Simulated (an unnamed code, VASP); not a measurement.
**One calculation of Y3Si2F, two programs**

Contents of INCAR:

```
PREC = Accurate
ENCUT = 600
EDIFF = 1E-7
ISMEAR = 0
SIGMA = 0.1
LREAL = False
LASPH = True
NELM = 60
ALGO = Normal
ISIF = 3
LWAVE = False
LCHARG = False
GGA = PE
IBRION = 2
NSW = 90
EDIFFG = -0.04
```

The input KPOINTS:

```
Automatic mesh
0
Gamma
  3 3 6
```

The input POSCAR:

```
Y3Si2F
1.0
    6.1364624800      0.0000000000      0.0000000000
   -3.0682312400      5.3143324000      0.0000000000
    0.0000000000      0.0000000000      3.3220697600
Y Si F
3 2 1
Direct
    0.5000000000      0.0000000000      0.5000000000
    0.5000000000      0.5000000000      0.5000000000
    0.0000000000      0.5000000000      0.5000000000
    0.3333333300      0.6666666700      0.0000000000
    0.6666666700      0.3333333300      0.0000000000
    0.0000000000      0.0000000000      0.0000000000
```

Input for the unnamed code:

```yaml
crystal:
  lattice:
    - [6.13646248, 0.0, 0.0]
    - [-3.06823124, 5.3143324, 0.0]
    - [0.0, 0.0, 3.32206976]
  atoms:
    - { symbol: "Y", position: [0.5, 0.0, 0.5] }
    - { symbol: "Y", position: [0.5, 0.5, 0.5] }
    - { symbol: "Y", position: [0.0, 0.5, 0.5] }
    - { symbol: Si, position: [0.33333333, 0.66666667, 0.0] }
    - { symbol: Si, position: [0.66666667, 0.33333333, 0.0] }
    - { symbol: F, position: [0.0, 0.0, 0.0] }
basis:
  ecutwfc: 420
kpoints:
  mp_grid: { grid: [3, 3, 6] }
hamiltonian:
  xc: pbe
scf:
  occupations: { method: gaussian, width: 0.1 }
  lower_state_search: "off"
output:
  forces: true
  stress: true
  eigenvalues: true
relax:
  adjacent_minimum: "off"
  f_tol: 0.04
  max_steps: 70
  cell: { stress_tol: 0.4 }
```

Change from the starting cell: species swapped into the SmB2Ru3 type (P6/mmm, No. 191).

Alike in both runs: task relaxation of cell and atoms; functional PBE; k mesh 3 × 3 × 6; occupations gaussian, width 0.1 eV; no spin polarisation.

```csv
,VASP,unnamed code
version,VASP 6.6.1,unnamed code
potentials or method,"VASP PAW PBE potentials, release 64 (Y_sv, Si, F)","scalar-relativistic, plane waves, PAW"
plane-wave cutoff (eV),600,420
valence electrons in the cell,48,48
```

```csv
,VASP,unnamed code,unnamed code less VASP
"gap on the k mesh at the Fermi level, each at its own relaxed structure (eV)",0.14,0.19,+0.048
relaxed volume (Å³/atom),29.78,30.15,+0.370
relaxed cell length with the largest relative difference (Å),7.397,7.445,+0.0484
energy change over the relaxation (meV/atom),-1436,-1457,-20.5
```

Caveats: the volume moved by over 15 % (VASP); an odd mesh through Γ misses points on the zone boundary, where band edges often lie.

Run times:

- unnamed code: 39 s of wall time on 1 thread of an Arm Neoverse V2, started by `dft run input.yaml --threads 1 --pin off --max-ram 2560MiB --backend cpu --events-out ev --progress --plain --runs-dir out`.

Each run was timed once on a shared host, so it is rough. The unnamed code's time covers its whole relaxation, of 12 steps. The unnamed code was a development build.
